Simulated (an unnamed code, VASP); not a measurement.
# TiPd (Ti-Pd-Pd-Ti stack, (111) layers) in two plane-wave programs, part 3 of 3

Wanted: the spread between two codes on one cell, functional and k mesh. The cell is taken from a series of runs on this material, whose earlier steps may have relaxed, scaled, displaced or heated it; both programs get it as it stands.

VASP 6.6.1 and the unnamed code.

So far: Starting point; VASP: zone-centre phonons, PBEsol.

## (3) the unnamed code: zone-centre phonons, PBEsol

Level of this step: the unnamed code beside VASP: Kohn-Sham DFT, plane waves, PBEsol (unnamed code).

The unnamed code runs on its PAW soft_1 files.

The same cell, functional, mesh and smearing now go to the unnamed code, which takes its cutoff from its data sets.

input.yaml reads:

```yaml
crystal:
  lattice:
    - [2.7925944902, -2.9308e-06, 0.0]
    - [-1.396294707, 2.4184592364, 0.0]
    - [0.0, 0.0, 37.2753573569]
  atoms:
    - { symbol: Ti, position: [0.0, 0.0, 0.1503744011] }
    - { symbol: Pd, position: [0.3333333333, 0.6666666667, 0.2065628467] }
    - { symbol: Pd, position: [0.6666666667, 0.3333333333, 0.269292551] }
    - { symbol: Ti, position: [0.0, 0.0, 0.3254809966] }
  periodic: [true, true, false]
kpoints:
  mp_grid: { grid: [6, 6, 1] }
hamiltonian:
  xc: pbesol
  pseudopotentials: { kind: paw, paw: { folder: soft_1 }, xc_functional: pbe }
scf:
  occupations: { method: methfessel_paxton, width: 0.2 }
output:
  eigenvalues: true
phonons:
  method: dfpt
  qmesh: [2, 2, 1]
  temperatures: { t_max: 1000, t_step: 50 }
  qpath:
    path:
      - [0.0, 0.0, 0.0]
      - [0.5, 0.0, 0.0]
      - [0.33333333, 0.33333333, 0.0]
      - [0.0, 0.0, 0.0]
    npoints: 10
```

On the command line:

```console
$ dft run input.yaml --threads 4 --pin off --max-ram 12288MiB --backend cpu --events-out ev --progress --plain --runs-dir out
```

Numbers of over 12 decimals in the logs are rounded to 6 here.

Log:

```text
Warning: crystal.symmetry: narrowed to the stabiliser of the run's FFT grids — unitary ops 12 → 6. A phonons.method: dfpt run fills in the rows of the dynamical matrix that it does not solve by its symmetry operations, which is exact only for operations that map its FFT grids onto themselves: filled in by any other, the frequencies could depend on the order in which like atoms are typed, or, by more than the grids' own error, on where the crystal sits among the grids' points. Excluded: 6 operations. The run can therefore solve more perturbations, solve them on more k-points, or both, and cost more. [rest of the remark cut]
Engine: dft, aarch64-unknown-linux-gnu
Pseudopotentials: kind: paw
Pseudopotential: Ti, paw, valence charge 12, recommended cutoff 420 eV (normal), soft_1/Ti.paw
Pseudopotential: Pd, paw, valence charge 18, recommended cutoff 420 eV (normal), soft_1/Pd.paw
Functional definition: PBEsol
  exchange = pbesol_x
  correlation = pbesol_c
Crystal: 4 atoms, lattice volume = 251.749 Å³
Basis set: ecut = 420 eV, 4997 PW (Γ), exchange–correlation on 40×40×500 points (8 copies of the dense FFT grid, shifted against one another)
Bands: 36, of which v1, the nominal top of the filled ones, is band 30 counted from 1 (29 counted from 0)
Symmetry: 12 space group operations
k-points: 7 of 36 (irreducible under 6 space group operations, time reversal used)
Non-local potential: Ti, projectors of the file, l = 0: 3, l = 1: 2, l = 2: 3, l = 3: 1
Non-local potential: Pd, projectors of the file, l = 0: 2, l = 1: 2, l = 2: 2, l = 3: 1
PAW form: soft (Blöchl's): semilocal exchange-correlation on the pseudo side does not see the compensation charge
PAW frozen core: Ti, regenerated for the run's functional, and the local potential with it (the file was generated under x = pbe(κ = 0.804, μ = 0.219515), c = pbe(β = 0.066725))
PAW frozen core: Pd, regenerated for the run's functional, and the local potential with it (the file was generated under x = pbe(κ = 0.804, μ = 0.219515), c = pbe(β = 0.066725))
PAW one-centre angular grid: Ti, 590 points (default); XC on 64 Gauss nodes
PAW one-centre angular grid: Pd, 590 points (default); XC on 64 Gauss nodes
Initial density: superposition of atomic densities (neutral atoms: chi_scale 0, normalization atom)
Initial wavefunctions: pseudopotential atomic-orbital guess
Functional: x = pbesol(κ = 0.804, μ = 0.123457), c = pbesol(β = 0.046)
SCF iter   1: F=—  HF=-18780.421750 eV  |F-HF|=—  |Δ(HF+E_count)|=         —  Δρ=2.40e-1  dr2=6.72e2  ethr=3.10e-3  ⟨swp⟩=16.9  Hψ=3936  notcnv=0
automatic band count: the SCF goes on with 42 bands, as 36 were too few: they end inside the smearing window of the response
preconditioner: auto → LDOS  [insulator: Δε(μ)=0.195 eV  Ē_g=5.000 eV  σ=0.200 eV  W_gap=0.57  n_scr=24 (ndim 8)  ℏωp=12.4 eV  f_vac=0.697  D(μ)=4.69/eV (n_scr^D=20)  ε∞_Penn≈7.1  β→1.0]
SCF iter   2: F=—  HF=-18776.856763 eV  |F-HF|=—  |Δ(HF+E_count)|=    3.56e0  S|Δr|=    0.00e0  Δρ=1.65e-1  dr2=7.59e1  ethr=3.10e-3  ⟨swp⟩=5.0  Hψ=1040  notcnv=0  defer=25
SCF iter   3: F=—  HF=-18762.620754 eV  |F-HF|=—  |Δ(HF+E_count)|=    1.42e1  S|Δr|=    0.00e0  Δρ=5.80e-2  dr2=3.42e1  ethr=3.10e-3  ⟨swp⟩=4.3  Hψ=890  notcnv=0  defer=23
SCF iter   4: F=—  HF=-18760.857146 eV  |F-HF|=—  |Δ(HF+E_count)|=    1.76e0  S|Δr|=    0.00e0  Δρ=2.72e-2  dr2=8.27e0  ethr=3.10e-3  ⟨swp⟩=3.9  Hψ=677  notcnv=0  defer=17
SCF iter   5: F=—  HF=-18760.539313 eV  |F-HF|=—  |Δ(HF+E_count)|=   3.18e-1  S|Δr|=    0.00e0  Δρ=1.24e-2  dr2=2.48e0  ethr=3.10e-3  ⟨swp⟩=2.0  Hψ=454  notcnv=0  defer=17
SCF iter   6: F=—  HF=-18760.428401 eV  |F-HF|=—  |Δ(HF+E_count)|=   1.11e-1  S|Δr|=    0.00e0  Δρ=4.68e-3  dr2=2.74e-1  ethr=3.10e-3  ⟨swp⟩=2.4  Hψ=417  notcnv=0  defer=17
SCF iter   7: F=—  HF=-18760.407954 eV  |F-HF|=—  |Δ(HF+E_count)|=   2.04e-2  S|Δr|=    0.00e0  Δρ=2.64e-3  dr2=6.27e-2  ethr=4.57e-4  ⟨swp⟩=2.1  Hψ=518  notcnv=0  defer=17
SCF iter   8: F=—  HF=-18760.404926 eV  |F-HF|=—  |Δ(HF+E_count)|=   3.03e-3  S|Δr|=    0.00e0  Δρ=8.22e-4  dr2=7.56e-3  ethr=1.05e-4  ⟨swp⟩=1.9  Hψ=423  notcnv=0  defer=17
SCF iter   9: F=—  HF=-18760.404751 eV  |F-HF|=—  |Δ(HF+E_count)|=   1.75e-4  S|Δr|=    0.00e0  Δρ=3.12e-4  dr2=1.24e-3  ethr=1.26e-5  ⟨swp⟩=2.1  Hψ=380  notcnv=0  defer=17
SCF iter  10: F=—  HF=-18760.404771 eV  |F-HF|=—  |Δ(HF+E_count)|=   2.05e-5  S|Δr|=    0.00e0  Δρ=8.34e-5  dr2=3.04e-5  ethr=2.06e-6  ⟨swp⟩=2.7  Hψ=381  notcnv=0  defer=17
SCF iter  11: F=—  HF=-18760.404789 eV  |F-HF|=—  |Δ(HF+E_count)|=   1.81e-5  S|Δr|=    0.00e0  Δρ=4.14e-5  dr2=4.56e-6  ethr=5.06e-8  ⟨swp⟩=3.6  Hψ=628  notcnv=0  defer=17
SCF iter  12: F=—  HF=-18760.404764 eV  |F-HF|=—  |Δ(HF+E_count)|=   2.57e-5  S|Δr|=    0.00e0  Δρ=2.79e-5  dr2=1.92e-6  ethr=7.61e-9  ⟨swp⟩=3.1  Hψ=558  notcnv=0  defer=17
SCF iter  13: F=—  HF=-18760.404764 eV  |F-HF|=—  |Δ(HF+E_count)|=   5.30e-8  S|Δr|=    0.00e0  Δρ=7.64e-6  dr2=1.42e-7  ethr=3.20e-9  ⟨swp⟩=3.6  Hψ=592  notcnv=0  defer=17
SCF iter  14: F=—  HF=-18760.404764 eV  |F-HF|=—  |Δ(HF+E_count)|=   7.97e-8  S|Δr|=    0.00e0  Δρ=3.15e-6  dr2=3.56e-8  ethr=2.37e-10  ⟨swp⟩=3.7  Hψ=660  notcnv=0  defer=17
SCF iter  15: F=—  HF=-18760.404764 eV  |F-HF|=—  |Δ(HF+E_count)|=   6.65e-8  S|Δr|=    0.00e0  Δρ=9.22e-7  dr2=5.13e-9  ethr=5.94e-11  ⟨swp⟩=3.3  Hψ=491  notcnv=0  defer=17
SCF iter  16: F=—  HF=-18760.404764 eV  |F-HF|=—  |Δ(HF+E_count)|=   3.13e-8  S|Δr|=    0.00e0  Δρ=3.01e-7  dr2=8.67e-10  ethr=8.54e-12  ⟨swp⟩=2.9  Hψ=494  notcnv=0  defer=17
SCF iter  17: F=—  HF=-18760.404764 eV  |F-HF|=—  |Δ(HF+E_count)|=   6.93e-9  S|Δr|=    0.00e0  Δρ=1.47e-7  dr2=6.55e-11  ethr=1.44e-12  ⟨swp⟩=3.6  Hψ=511  notcnv=0  defer=17
SCF iter  18: F=—  HF=-18760.404764 eV  |F-HF|=—  |Δ(HF+E_count)|=  9.82e-10  S|Δr|=    0.00e0  Δρ=6.25e-8  dr2=1.08e-11  ethr=1.00e-12  ⟨swp⟩=1.7  Hψ=357  notcnv=0  defer=17
SCF iter  19: F=-18760.404764 eV  HF=-18760.404764 eV  |F-HF|=4.66e-10  |Δ(HF+E_count)|=  1.09e-10  S|Δr|=    0.00e0  Δρ=1.79e-8  dr2=3.34e-12  ethr=1.00e-12  ⟨swp⟩=24.4  Hψ=2257  notcnv=0
SCF 1 converged in 19 iterations: F = -18760.404764 eV  dr2 = 3.34e-12
  greatest PAW one-centre occupation: 0.999 electrons in one spin orbital (limit 2), on the Pd atom at site 2 (counted from 0), in its partial waves of l = 0
phonons: the bands overlap, so this run is a metal and interpolates without the dipole-dipole term. If the crystal is really an insulator or semiconductor, its LO-TO splitting is missing
NSCF: frozen V_eff on 7 k-points
NSCF: frozen V_eff on 20 k-points
DFPT response loops at q = (0, 0, 0) (fractional): preconditioner auto → none (partly filled bands, converged f_vac=0.709); β = 0.50; Broyden in place of MSR1
NSCF: frozen V_eff on 40 k-points
DFPT response loops at q = (0, -0.5, 0) (fractional): mixed as the last ones told, above
SCF converged after 19 iterations
Stability not checked: this state was not tested for a lower state beside it, because cold or Methfessel-Paxton smearing, or corrected tetrahedra, fill the levels in a way that the test cannot read (fill_not_monotonic; see scf.lower_state_search)
Free energy (F): -18760.404764 eV
Harris-Foulkes:  -18760.404764 eV  (|F-HF|=4.66e-10)
Internal energy: -18760.350229 eV  (E = F + TS)
E sigma→0 (E₀):  -18760.391130 eV
Entropy (-TS):   -0.054535 eV (-13.634 meV/atom)
Fermi energy:    -4.340757 eV
--- Per-component energies (eV) ---
  E_band       = -1901.699044
  E_kinetic    = 1463.289819
  E_local      = -327704.150257  (includes V_loc(G=0)·N_el)
  E_nonlocal   = 868.571839
  E_hartree    = 162656.168232
  E_xc         = -506.188385
  E_vxc        = -639.882384  (∫ρ·V_xc dr)
  E_paw        = -9525.456227  (= ΣΔE_a)
  E_vpaw       = -1201.864751  (= ΣTr[D̂ρ^β])
  E_aug_tail   = 0.000291  (compensation charges beyond the density's cutoff)
  E_ewald      = 153986.530640
  E_core_change = 0.883819  (= ΣΔE_core)
  E_smearing   = -0.054535  (= −TS)
  E_closure    = -0.000000  (closes the sum)
  Σ components = -18760.404764   (vs F -18760.404764, Δ=0.00e0)
--- Band table (eV; the first three rows and the last of 7) ---
  k-point 0: bands = [... 26 lower, -6.4346, -5.9707, -5.9707, -5.2364, -4.5418, -4.5323, -3.5952, -3.2598, ... 8 higher]
  k-point 1: bands = [... 26 lower, -6.5301, -5.9375, -5.9222, -5.2197, -4.2764, -4.2012, -3.8771, -3.6187, ... 8 higher]
  k-point 2: bands = [... 26 lower, -5.6660, -5.5254, -5.5109, -5.0324, -4.4460, -4.1549, -3.2410, -2.7888, ... 8 higher]
  k-point 6: bands = [... 26 lower, -4.2864, -4.2864, -4.2304, -4.2304, -3.6552, -3.6552, -3.2884, -3.2884, ... 8 higher]
  ° read free of the cell's end (the report's vacuum.weakly_bound_levels)
--- Phonons (Γ-DFPT): 8 representative perturbations + reference (Σ response iterations 61) ---
  ASR residual: 9.380e-5 → 0.000e0 eV/Å²; symmetrization residual: 1.012e-4 eV/Å²
  The last average, over the group as it would stand without the narrowing to the FFT grids, took up to 7.995e-5 eV/Å² of the zone centre's force constants
  ASR residual per site (eV/Å²): 7.74e-5 9.38e-5 6.76e-5 8.65e-5
  Γ frequencies (cm⁻¹): 0.00 0.00 0.00 49.23 49.23 88.17 88.17 93.07 93.07 121.33 232.44 243.74
--- Phonons (arbitrary-q DFPT): 2 irreducible q on the 2×2×1 mesh ---
  q = [0.0000, 0.0000, 0.0000] (star 1, of the zone-centre solve; hermiticity 1.35e-5, symmetrization 5.14e-6, taken by the last average 8.11e-6): -0.00 0.00 0.00 49.23 49.23 88.17 88.17 93.07 93.07 121.33 232.44 243.74
  q = [0.0000, -0.5000, 0.0000] (star 3, 12 solved perturbations in 212 linear systems a pass and spin channel, the states on 20 of 36 k-point pairs; hermiticity 3.98e-5, symmetrization 4.37e-6, taken by the last average 5.24e-6): -182.16 -157.99 61.42 80.26 91.93 114.47 135.85 136.48 165.98 167.78 204.92 206.84
  sum rule: each row above includes the acoustic sum rule's correction from the zone centre's row sums; it moved no ω² by more than (0.70 cm⁻¹)²
  mesh force constants: q→R imaginary residual 1.77e-17; ASR residual 9.380e-5 → 0.000e0 eV/Å²; symmetrization residual 1.776e-15 eV/Å²
  interpolated dispersion: 31 rows × 12 modes
  density of states and harmonic sums: on the 26×26×1 q-mesh, interpolated from the force constants of a 2×2×1 supercell (no non-analytic term)
  largest difference from the sums on the solved wave vectors: F 6.83e-2 eV, S 8.50e-5 and C_V 2.32e-5 eV/K
  zero-point energy: 0.078658 eV/cell   skipped modes (ω ≤ 0): 145, of them read as no rigid motion or as one in doubt: 142 (2.050e0 modes/cell left out, lowest -182.16 cm⁻¹)   left out of the sums: 1.71e-1 of the cell's modes: C_V's classical limit lies that fraction below 3 k_B per atom; for a crystal, a wire or a layer, F and S can be off by more, and a phonons.interpolated_qmesh denser along its periods is the remedy for the sampling
```

It took 2.9 min on 4 threads of Arm Neoverse V1, shared host; peak memory 1.1 GiB.

In the SCF lines HF is the Harris–Foulkes energy and dr2 the Hartree energy of the density residual, in eV; the loop may stop once dr2 is under the threshold and the program's other checks hold. Hψ counts applications of the Hamiltonian.

## (4) Differences

Known differences besides the potentials themselves: the unnamed code cuts the interaction across the vacuum, VASP repeats the sheet without a dipole correction; VASP's run holds the zone centre alone; the data sets hold 60 valence electrons in the unnamed code (on its PAW soft_1 files) and 44 in VASP; the cutoff is 420 eV in the unnamed code and 500 eV in VASP; the unnamed code makes its cores anew for this functional, VASP keeps those of its PBE data sets. Total energies have different zeros and are not compared.

Compared:

```csv
quantity,unnamed code,VASP,difference
optical mode 1 to 2 (cm⁻¹),49.2,50.2,-1.0
optical mode 3 to 4 (cm⁻¹),88.2,89.2,-1.19 %
optical mode 5 to 6 (cm⁻¹),93.1,94.1,-1.10 %
optical mode 7 (cm⁻¹),121.3,121.1,+0.22 %
optical mode 8 (cm⁻¹),232.4,233.0,-0.24 %
optical mode 9 (cm⁻¹),243.7,244.0,-0.10 %
```

Modes are paired by rising frequency, not by their patterns, so a pair may set unlike modes beside each other; they are those without the splitting of longitudinal modes. Where the cell holds vacuum, a pressure given here is an average over it and none of the material.

## (5) Results

| Property | Result |
| --- | --- |
| r.m.s. difference of the optical zone-centre modes, each program's sorted by frequency (zone-centre phonons, PBEsol) | 0.87 cm⁻¹ |
| difference in optical mode 3 to 4 (zone-centre phonons, PBEsol) | -1.2 % |

**Reading.** The r.m.s. difference of the optical zone-centre modes, each program's sorted by frequency is 0.87 cm⁻¹ (zone-centre phonons, PBEsol). The data sets hold unlike numbers of valence electrons (60 in the unnamed code and 44 in VASP), so part of the differences may come from the potentials. Among the rows given in per cent, the largest difference of the zone-centre phonons, PBEsol pair is in optical mode 3 to 4, -1.2 %. How closely two codes agree says nothing of how well the functional describes the real material.

[Lines on the potential files, build, host, timing and source positions are cut from VASP's logs without a mark.]

[Logs are printed without paths, hosts, clocks, repeated set-up lines and the standing remarks that a program may print on its own settings, such as how far it seeks lower states.]

[Hosts, paths, dates, database ids (printed as entryN), source tags and the programs' standing remarks are cut or masked in the printed files.]

[VASP runs that did not converge can be left out without a line of their own.]
